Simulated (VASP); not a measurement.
Given:

```
Sn
1.0
    0.00000     3.24450     3.24450
    3.24450     0.00000     3.24450
    3.24450     3.24450     0.00000
Sn
2
Direct
  0.00000   0.00000   0.00000
  0.25000   0.25000   0.25000
```

Computed with r2SCAN meta-GGA, VASP's PBE PAW potentials (set 64) (plane waves; VASP). Settings: 520 eV cut-off, 6×6×6 Γ-centred mesh, Gaussian smearing of 0.050 eV, potentials Sn_d.

Energy and stress use the plane-wave basis of the starting cell.

Q: The ions, cell shape and volume are relaxed. Give the cell that the relaxation ends in.

A: 
```
Sn
1.0
    0.00000     3.28378     3.28378
    3.28378     0.00000     3.28378
    3.28378     3.28378     0.00000
Sn
2
Direct
  0.00000   0.00000   0.00000
  0.25000   0.25000   0.25000
```
Space group Fd-3m (227), at a tolerance of 0.03 Å.

Q: How do energy and volume change from the first to the last step?

A: The energy (σ→0) changes by -6.3 meV/atom and the volume by +3.7 %, in 3 ionic steps.

| step | E(σ→0) (eV) | max force (eV/Å) | pressure (GPa) | volume (Å³) |
|---|---|---|---|---|
| 1 | -49.4493 | 0.000 | 1.68 | 68.31 |
| 2 | -49.4596 | 0.000 | -0.61 | 71.91 |
| 3 | -49.4619 | 0.000 | 0.00 | 70.82 |

The compound is Sn in the diamond structure, grey tin, stable below 13 °C. This run relaxes it. Symmetry was kept, so distortions that lower it aren't found.
